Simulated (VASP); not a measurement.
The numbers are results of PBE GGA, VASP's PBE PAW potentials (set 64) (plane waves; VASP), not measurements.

Input for VASP

### INCAR
```
ALGO = Normal
EDIFF = 1E-6
ENCUT = 520
GGA = PE
ISIF = 2
ISMEAR = 1
LASPH = .TRUE.
LCHARG = .FALSE.
LMAXMIX = 4
LREAL = .FALSE.
LWAVE = .FALSE.
NELM = 100
PREC = Accurate
SIGMA = 0.1
SYSTEM = ZrB2
```

File POSCAR:
```
ZrB2
1
    1.5850000000    -2.7453010000     0.0000000000
    1.5850000000     2.7453010000     0.0000000000
    0.0000000000     0.0000000000     3.5300000000
Zr B
1 2
Direct
  0.0000000000   0.0000000000   0.0000000000
  0.3333330000   0.6666670000   0.5000000000
  0.6666670000   0.3333330000   0.5000000000
```

**KPOINTS**
```
kpoints
0
Gamma
10 10 8
```

POTCAR, in this order: Zr_sv B (PBE.64 set). Program: vasp_std.

The resulting files:

File OSZICAR:
```
       N       E                     dE             d eps       ncg     rms          rms(c)
DAV:   1     0.111726177950E+03    0.11173E+03   -0.99094E+03  1820   0.138E+03
DAV:   2    -0.220715515440E+02   -0.13380E+03   -0.12912E+03  2100   0.340E+02
DAV:   3    -0.275125615661E+02   -0.54410E+01   -0.53975E+01  2938   0.597E+01
DAV:   4    -0.276464985229E+02   -0.13394E+00   -0.13389E+00  2348   0.846E+00
DAV:   5    -0.276488194548E+02   -0.23209E-02   -0.23209E-02  2742   0.989E-01    0.217E+01
DAV:   6    -0.250085312365E+02    0.26403E+01   -0.77708E+00  2166   0.198E+01    0.879E+00
DAV:   7    -0.249754896335E+02    0.33042E-01   -0.87948E-01  2756   0.617E+00    0.310E+00
DAV:   8    -0.249767159726E+02   -0.12263E-02   -0.95790E-02  2200   0.288E+00    0.775E-01
DAV:   9    -0.249740279128E+02    0.26881E-02   -0.15972E-02  2319   0.105E+00    0.137E-01
DAV:  10    -0.249739975021E+02    0.30411E-04   -0.79008E-04  2382   0.260E-01    0.415E-02
DAV:  11    -0.249740098078E+02   -0.12306E-04   -0.28823E-05  2399   0.647E-02    0.127E-02
DAV:  12    -0.249740096615E+02    0.14633E-06   -0.15610E-06  1700   0.137E-02
   1 F= -.24974010E+02 E0= -.24973934E+02  d E =-.228344E-03
```

OUTCAR:
```
------------------------ aborting loop because EDIFF is reached ----------------------------------------
  FORCE on cell =-STRESS in cart. coord.  units (eV):
  Direction    XX          YY          ZZ          XY          YZ          ZX
  --------------------------------------------------------------------------------------
  Total        0.1186578      0.1186578      0.4170113      0.0000000      0.0000000      0.0000000
  in kB        6.1884644      6.1884665     21.7487602      0.0000000      0.0000000      0.0000000
  external PRESSURE =      11.3752304 kB  Pullay stress =       0.0000000 kB
  volume of cell :       30.72
      direct lattice vectors                 reciprocal lattice vectors
     1.585000000 -2.745301000  0.000000000     0.315457413 -0.182129391  0.000000000
     1.585000000  2.745301000  0.000000000     0.315457413  0.182129391  0.000000000
     0.000000000  0.000000000  3.530000000     0.000000000  0.000000000  0.283286119
 POSITION                                       TOTAL-FORCE (eV/Angst)
 -----------------------------------------------------------------------------------
      0.00000      0.00000      0.00000         0.000000     -0.000000     -0.000000
      1.58500      0.91510      1.76500        -0.000000      0.000000     -0.000000
      1.58500     -0.91510      1.76500         0.000000     -0.000000      0.000000
 -----------------------------------------------------------------------------------
    total drift:                                0.000000     -0.000000      0.000000
  FREE ENERGIE OF THE ION-ELECTRON SYSTEM (eV)
  ---------------------------------------------------
  free  energy   TOTEN  =       -24.9740096615 eV

  energy  without entropy=      -24.9737813179  energy(sigma->0) =      -24.97393355
```
(Selected blocks of OUTCAR.)

OUTCAR:
```
 val. band max:       10.4116278590   @ k =   0.2000   0.2000   0.1250

 cond. band min:      10.6065589089   @ k =   0.1000  -0.0000   0.5000


 Fermi energy:        10.4231731041

 k-point     1 :       0.0000    0.0000    0.0000
  band No.  band energies     occupation
      1     -38.0964      2.00000
      2     -16.2774      2.00000
      3     -15.7329      2.00000
      4     -15.7329      2.00000
      5      -2.1946      2.00000
      6       7.8978      2.00000
      7       7.8979      2.00000
      8       7.9512      2.00000
      9       8.1939      2.00000
     10      13.9383      0.00000
     11      13.9383      0.00000
     12      14.7200      0.00000
     13      14.7201      0.00000

 k-point     2 :       0.1000   -0.0000    0.0000
  band No.  band energies     occupation
      1     -38.0854      2.00000
      2     -16.2611      2.00000
      3     -15.8289      2.00000
      4     -15.7537      2.00000
      5      -1.9951      2.00000
      6       7.3280      2.00000
      7       7.9013      2.00000
      8       7.9786      2.00000
      9       8.1381      2.00000
     10      13.6974      0.00000
     11      13.8149      0.00000
     12      14.1075      0.00000
     13      14.2411      0.00000

 k-point     3 :       0.2000   -0.0000    0.0000
  band No.  band energies     occupation
      1     -38.0565      2.00000
      2     -16.2179      2.00000
      3     -16.0731      2.00000
      4     -15.8078      2.00000
      5      -1.4281      2.00000
      6       6.0692      2.00000
      7       7.5110      2.00000
      8       7.8539      2.00000
      9       8.4821      2.00000
     10      12.7464      0.00000
     11      13.5144      0.00000
     12      13.8635      0.00000
     13      14.4636      0.00000

 k-point     4 :       0.3000   -0.0000    0.0000
  band No.  band energies     occupation
      1     -38.0206      2.00000
      2     -16.3618      2.00000
      3     -16.1641      2.00000
...
```

The compound is ZrB2 in the AlB2 type structure. The cell was not relaxed at this level. It is a metal: the "val. band max" and "cond. band min" lines only give the levels of the k-mesh on either side of the Fermi energy, not the edges of a band gap.
